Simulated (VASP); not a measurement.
# WS2 in VASP: how settings move the LDA single point

Aim: see what changed inputs do to the LDA single point of WS2 (CdI2 type). This is a trial cell built on a prototype, not taken from a measured structure, and it needn't be the compound's ground state.

Program: VASP 6.6.1. PAW datasets, plane waves. Values at 0 K without nuclear motion; spin polarisation is off, and the phase may be a hypothetical one.

### Step 1. Starting point

The cell comes from an earlier relaxation with r2SCAN+rVV10 in another program.

The symmetry is P-3m1 (No. 164, trigonal); conventional cell a = 3.229 Å, c = 5.994 Å, 18.04 Å³ an atom. W has 6 S at 2.42 Å; S has 3 W at 2.42 Å.

Structure file:

```cif
data_structure
_symmetry_space_group_name_H-M 'P 1'
_symmetry_Int_Tables_number 1
_cell_length_a 3.2288
_cell_length_b 3.2288
_cell_length_c 5.9936
_cell_angle_alpha 90.000
_cell_angle_beta 90.000
_cell_angle_gamma 120.000
_cell_volume 54.11
loop_
_atom_site_label
_atom_site_type_symbol
_atom_site_fract_x
_atom_site_fract_y
_atom_site_fract_z
_atom_site_occupancy
W1 W 0.00000 0.00000 0.00000 1
S1 S 0.33333 0.66667 0.25668 1
S2 S 0.66667 0.33333 0.74332 1
```

### Step 2. The reference run

INCAR reads:

```
ENCUT = 520.000000
SIGMA = 0.020000
EDIFF = 1.00e-07
GGA = CA
PREC = Accurate
IBRION = -1
ISIF = 2
ISMEAR = -1
NBANDS = 20
NELM = 120
NSW = 0
LASPH = .TRUE.
LCHARG = .FALSE.
LWAVE = .FALSE.
LREAL = .FALSE.
```

KPOINTS reads:

```
KPOINTS created by Atomic Simulation Environment
0
Gamma
12 12 4
0 0 0
```

POSCAR reads:

```
W  S
 1.0000000000000000
     3.2287643908896588    0.0000000000000000    0.0000000000000000
    -1.6143821954448294    2.7961919853450339   -0.0000000000000000
     0.0000000000000000   -0.0000000000000000    5.9936453114130721
 W   S
   1   2
Cartesian
 -0.0000000000000000  0.0000000000000000 -0.0000000000000000
  0.0000000000000001  1.8641279902300221  1.5384683658988785
  1.6143821954448292  0.9320639951150110  4.4551769455141939
```

A file KPOINTS_OPT adds named points for the levels; it doesn't enter the self-consistent loop.

Potentials: the recommended LDA PAW datasets, 26 valence electrons.

Run with:

```sh
$ mpirun -np 1 vasp_std
```

The closing lines of the self-consistent loop in OSZICAR:

```text
DAV:  13    -0.253293584271E+02   -0.11745E-05   -0.46197E-06  3224   0.155E-02    0.103E-02
DAV:  14    -0.253293582882E+02    0.13890E-06   -0.17025E-06  3184   0.748E-03    0.407E-03
DAV:  15    -0.253293582560E+02    0.32194E-07   -0.16618E-07  1868   0.311E-03
   1 F= -.25329358E+02 E0= -.25328517E+02  d E =-.168152E-02
```

Run time: 22 s. Hardware: 1 MPI rank of Intel Xeon 6975P-C, shared host; peak memory 0.23 GiB.

It gives: energy (σ→0) -25.3285 eV, pressure -4.55 GPa, gap on the mesh -1.36 eV.

### Step 3. Try 1

INCAR reads:

```
ENCUT = 520.000000
SIGMA = 0.020000
EDIFF = 1.00e-07
GGA = CA
IBRION = -1
ISIF = 2
ISMEAR = -1
NBANDS = 20
NSW = 0
LASPH = .TRUE.
LCHARG = .FALSE.
LWAVE = .FALSE.
LREAL = .FALSE.
PREC = Low
NELM = 85
```

KPOINTS is that of step 2.

POSCAR is that of step 2.

Run with:

```sh
$ mpirun -np 1 vasp_std
```

Printed to the terminal (iteration lines stand in OSZICAR):

```text
POSCAR found type information on POSCAR W S
 POSCAR found :  2 types and       3 ions
 LDA part: xc-table for (Slater(with rela. corr.)+CA(PZ))
 , standard interpolation
 POSCAR, INCAR and KPOINTS ok, starting setup
 FFT: planning ... GRIDC
 FFT: planning ... GRID_SOFT
 FFT: planning ... GRID
 WAVECAR not read
 entering main loop
```

OSZICAR:

```text
N       E                     dE             d eps       ncg     rms          rms(c)
DAV:   1     0.192952942381E+03    0.19295E+03   -0.13012E+04  2760   0.129E+03
DAV:   2    -0.169400465007E+02   -0.20989E+03   -0.20358E+03  3320   0.338E+02
DAV:   3    -0.266792183754E+02   -0.97392E+01   -0.96264E+01  3456   0.685E+01
DAV:   4    -0.268198185918E+02   -0.14060E+00   -0.14037E+00  3312   0.884E+00
DAV:   5    -0.268222609612E+02   -0.24424E-02   -0.24420E-02  3424   0.121E+00    0.254E+01
DAV:   6    -0.255857788277E+02    0.12365E+01   -0.85350E+00  2996   0.177E+01    0.106E+01
DAV:   7    -0.254150196421E+02    0.17076E+00   -0.22582E+00  2920   0.794E+00    0.587E+00
DAV:   8    -0.253310753711E+02    0.83944E-01   -0.40970E-01  3132   0.384E+00    0.111E+00
DAV:   9    -0.253300074570E+02    0.10679E-02   -0.13566E-02  3216   0.824E-01    0.411E-01
DAV:  10    -0.253295756842E+02    0.43177E-03   -0.35800E-03  3216   0.418E-01    0.603E-02
DAV:  11    -0.253295508316E+02    0.24853E-04   -0.69078E-04  3116   0.168E-01    0.604E-02
DAV:  12    -0.253295418977E+02    0.89339E-05   -0.51397E-05  3200   0.512E-02    0.213E-02
DAV:  13    -0.253295430734E+02   -0.11757E-05   -0.46188E-06  3224   0.154E-02    0.103E-02
DAV:  14    -0.253295429340E+02    0.13942E-06   -0.17092E-06  3180   0.750E-03    0.408E-03
DAV:  15    -0.253295429017E+02    0.32294E-07   -0.16657E-07  1868   0.311E-03
   1 F= -.25329543E+02 E0= -.25328702E+02  d E =-.168153E-02
```

OUTCAR, selected sections:

```text
k-points           NKPTS =     69   k-points in BZ     NKDIM =     69   number of bands    NBANDS=     20

   NELECT =      26.0000    total number of electrons

   dimension x,y,z NGX =    18 NGY =   18 NGZ =   36
   dimension x,y,z NGXF=    18 NGYF=   18 NGZF=   36

  energy-cutoff  :      520.00
  volume of cell :       54.11
      direct lattice vectors                 reciprocal lattice vectors
     3.228764391  0.000000000  0.000000000     0.309716002  0.178814617  0.000000000
    -1.614382195  2.796191985  0.000000000     0.000000000  0.357629235  0.000000000
     0.000000000  0.000000000  5.993645311     0.000000000  0.000000000  0.166843373

 k-points in reciprocal lattice and weights: KPOINTS created by Atomic Simulation Env
   0.00000000  0.00000000  0.00000000       0.002
   0.08333333 -0.00000000  0.00000000       0.010
   0.16666667 -0.00000000  0.00000000       0.010
   0.25000000 -0.00000000  0.00000000       0.010
   0.33333333 -0.00000000  0.00000000       0.010
   0.41666667 -0.00000000  0.00000000       0.010
   0.50000000 -0.00000000  0.00000000       0.005
   0.08333333  0.08333333  0.00000000       0.010
[... 61 more k-points ...]

 E-fermi :   7.3312

 k-point     1 :       0.0000    0.0000    0.0000
  band No.  band energies     occupation
      1     -67.1397      2.00000
      2     -31.5587      2.00000
      3     -31.5586      2.00000
      4     -31.5329      2.00000
      5      -8.1816      2.00000
      6      -6.1919      2.00000
      7      -0.3103      2.00000
      8       2.9640      2.00000
      9       2.9641      2.00000
     10       5.6146      2.00000
     11       6.1769      2.00000
     12       6.4705      2.00000
     13       6.4705      2.00000
     14       6.7718      2.00000
     15       6.7718      2.00000
     16      10.6686      0.00000
     17      10.6686      0.00000
     18      12.8214      0.00000
     19      12.8298      0.00000
     20      16.4728      0.00000

 k-point     2 :       0.0833   -0.0000    0.0000
  band No.  band energies     occupation
      1     -67.1387      2.00000
      2     -31.5788      2.00000
      3     -31.5634      2.00000
      4     -31.5293      2.00000
      5      -8.0641      2.00000
      6      -6.1767      2.00000
      7      -0.1647      2.00000
      8       2.7218      2.00000
      9       3.0308      2.00000
     10       5.4801      2.00000
     11       5.7704      2.00000
     12       5.8852      2.00000
     13       6.2151      2.00000
     14       7.1545      1.99971
     15       7.3432      0.70972
     16      10.4097      0.00000
     17      10.6501      0.00000
     18      13.2675      0.00000
     19      13.4414      0.00000
     20      16.1809      0.00000

[... the tables of k-points 3 to 69 left out ...]

  Total       -1.8386132     -1.8386132     -0.9184174     -0.0000000      0.0000000      0.0000000
  in kB      -54.4385547    -54.4385547    -27.1929492     -0.0000000      0.0000000      0.0000000
  external PRESSURE =     -45.3566862 kB  Pullay stress =       0.0000000 kB

 POSITION                                       TOTAL-FORCE (eV/Angst)
 -----------------------------------------------------------------------------------
      0.00000      0.00000      0.00000         0.000000      0.000000      0.000000
      0.00000      1.86413      1.53847        -0.000000      0.000000     -0.093687
      1.61438      0.93206      4.45518         0.000000     -0.000000      0.093687
 -----------------------------------------------------------------------------------
    total drift:                               -0.000000     -0.000000     -0.000000

  FREE ENERGIE OF THE ION-ELECTRON SYSTEM (eV)
  ---------------------------------------------------
  free  energy   TOTEN  =       -25.3295429017 eV

  energy  without entropy=      -25.3278613708  energy(sigma->0) =      -25.32870214
```

Run time: 16 s. Hardware: 1 MPI rank of Intel Xeon 6975P-C, shared host; peak memory 0.16 GiB.

Changed: PREC = Low, NELM = 85. The run ends normally. Against the reference the energy moves by -0.1 meV/atom.

### Step 4. Try 2

INCAR reads:

```
ENCUT = 520.000000
EDIFF = 1.00e-07
GGA = CA
PREC = Accurate
IBRION = -1
ISIF = 2
NBANDS = 20
NSW = 0
LASPH = .TRUE.
LCHARG = .FALSE.
LWAVE = .FALSE.
LREAL = Auto
ISMEAR = 0
SIGMA = 0.1
NELM = 95
```

KPOINTS is that of step 2.

POSCAR is that of step 2.

Run with:

```sh
$ mpirun -np 1 vasp_std
```

Printed to the terminal (iteration lines stand in OSZICAR):

```text
POSCAR found type information on POSCAR W S
 POSCAR found :  2 types and       3 ions
 -----------------------------------------------------------------------------
|                                                                             |
|                                                                             |
|     You have a (more or less) 'small supercell' and for smaller cells       |
|     it is recommended to use the reciprocal-space projection scheme!        |
|     The real-space optimization is not efficient for small cells and it     |
|     is also less accurate ...                                               |
|     Therefore, set LREAL=.FALSE. in the INCAR file.                         |
|                                                                             |
 -----------------------------------------------------------------------------

 LDA part: xc-table for (Slater(with rela. corr.)+CA(PZ))
 , standard interpolation
 POSCAR, INCAR and KPOINTS ok, starting setup
 FFT: planning ... GRIDC
 FFT: planning ... GRID_SOFT
 FFT: planning ... GRID
 WAVECAR not read
 entering main loop
```

OSZICAR:

```text
N       E                     dE             d eps       ncg     rms          rms(c)
DAV:   1     0.192950272780E+03    0.19295E+03   -0.13012E+04  2760   0.129E+03
DAV:   2    -0.169438619106E+02   -0.20989E+03   -0.20361E+03  3320   0.338E+02
DAV:   3    -0.266840574950E+02   -0.97402E+01   -0.96252E+01  3456   0.685E+01
DAV:   4    -0.268247748622E+02   -0.14072E+00   -0.14049E+00  3312   0.884E+00
DAV:   5    -0.268272164130E+02   -0.24416E-02   -0.24413E-02  3424   0.121E+00    0.254E+01
DAV:   6    -0.255906947858E+02    0.12365E+01   -0.85727E+00  2996   0.178E+01    0.106E+01
DAV:   7    -0.254183234591E+02    0.17237E+00   -0.22826E+00  2920   0.798E+00    0.588E+00
DAV:   8    -0.253340327575E+02    0.84291E-01   -0.40981E-01  3128   0.384E+00    0.111E+00
DAV:   9    -0.253330178095E+02    0.10149E-02   -0.13674E-02  3240   0.822E-01    0.416E-01
DAV:  10    -0.253325715205E+02    0.44629E-03   -0.36772E-03  3208   0.424E-01    0.598E-02
DAV:  11    -0.253325445291E+02    0.26991E-04   -0.68977E-04  3112   0.168E-01    0.600E-02
DAV:  12    -0.253325362480E+02    0.82811E-05   -0.48658E-05  3204   0.503E-02    0.212E-02
DAV:  13    -0.253325374051E+02   -0.11571E-05   -0.43620E-06  3228   0.152E-02    0.110E-02
DAV:  14    -0.253325372818E+02    0.12329E-06   -0.16980E-06  3172   0.750E-03    0.421E-03
DAV:  15    -0.253325372474E+02    0.34378E-07   -0.17706E-07  1872   0.321E-03
   1 F= -.25332537E+02 E0= -.25329724E+02  d E =-.562703E-02
```

Parts of OUTCAR:

```text
k-points           NKPTS =     69   k-points in BZ     NKDIM =     69   number of bands    NBANDS=     20

   NELECT =      26.0000    total number of electrons

   dimension x,y,z NGX =    24 NGY =   24 NGZ =   48
   dimension x,y,z NGXF=    48 NGYF=   48 NGZF=   96

  energy-cutoff  :      520.00
  volume of cell :       54.11
      direct lattice vectors                 reciprocal lattice vectors
     3.228764391  0.000000000  0.000000000     0.309716002  0.178814617  0.000000000
    -1.614382195  2.796191985  0.000000000     0.000000000  0.357629235  0.000000000
     0.000000000  0.000000000  5.993645311     0.000000000  0.000000000  0.166843373

 k-points in reciprocal lattice and weights: KPOINTS created by Atomic Simulation Env
   0.00000000  0.00000000  0.00000000       0.002
   0.08333333 -0.00000000  0.00000000       0.010
   0.16666667 -0.00000000  0.00000000       0.010
   0.25000000 -0.00000000  0.00000000       0.010
   0.33333333 -0.00000000  0.00000000       0.010
   0.41666667 -0.00000000  0.00000000       0.010
   0.50000000 -0.00000000  0.00000000       0.005
   0.08333333  0.08333333  0.00000000       0.010
[... 61 more k-points ...]

 E-fermi :   7.3387

 k-point     1 :       0.0000    0.0000    0.0000
  band No.  band energies     occupation
      1     -67.1398      2.00000
      2     -31.5589      2.00000
      3     -31.5589      2.00000
      4     -31.5328      2.00000
      5      -8.1816      2.00000
      6      -6.1917      2.00000
      7      -0.3104      2.00000
      8       2.9642      2.00000
      9       2.9642      2.00000
     10       5.6149      2.00000
     11       6.1771      2.00000
     12       6.4704      2.00000
     13       6.4704      2.00000
     14       6.7723      2.00000
     15       6.7723      2.00000
     16      10.6688      0.00000
     17      10.6688      0.00000
     18      12.8218      0.00000
     19      12.8299      0.00000
     20      16.4730      0.00000

 k-point     2 :       0.0833   -0.0000    0.0000
  band No.  band energies     occupation
      1     -67.1389      2.00000
      2     -31.5791      2.00000
      3     -31.5636      2.00000
      4     -31.5291      2.00000
      5      -8.0641      2.00000
      6      -6.1765      2.00000
      7      -0.1648      2.00000
      8       2.7219      2.00000
      9       3.0309      2.00000
     10       5.4804      2.00000
     11       5.7707      2.00000
     12       5.8854      2.00000
     13       6.2152      2.00000
     14       7.1547      1.99072
     15       7.3434      0.94625
     16      10.4099      0.00000
     17      10.6503      0.00000
     18      13.2680      0.00000
     19      13.4415      0.00000
     20      16.1811      0.00000

[... the tables of k-points 3 to 69 left out ...]

  Total       -1.8485037     -1.8485037     -0.9144582      0.0000000      0.0000000      0.0000000
  in kB      -54.7313970    -54.7313970    -27.0757233      0.0000000      0.0000000      0.0000000
  external PRESSURE =     -45.5128391 kB  Pullay stress =       0.0000000 kB

 POSITION                                       TOTAL-FORCE (eV/Angst)
 -----------------------------------------------------------------------------------
      0.00000      0.00000      0.00000         0.000000      0.000000      0.000000
      0.00000      1.86413      1.53847        -0.000000      0.000000     -0.094929
      1.61438      0.93206      4.45518         0.000000      0.000000      0.094929
 -----------------------------------------------------------------------------------
    total drift:                               -0.000000      0.000000     -0.000000

  FREE ENERGIE OF THE ION-ELECTRON SYSTEM (eV)
  ---------------------------------------------------
  free  energy   TOTEN  =       -25.3325372474 eV

  energy  without entropy=      -25.3269102170  energy(sigma->0) =      -25.32972373
```

It took 32 s on 1 MPI rank of Intel Xeon 6975P-C, shared host; peak memory 0.17 GiB.

Changed: LREAL = Auto, ISMEAR = 0, SIGMA = 0.1, NELM = 95. VASP runs to the end. Against the reference the energy moves by -0.4 meV/atom.

(Part 1 of 2 ends here.)
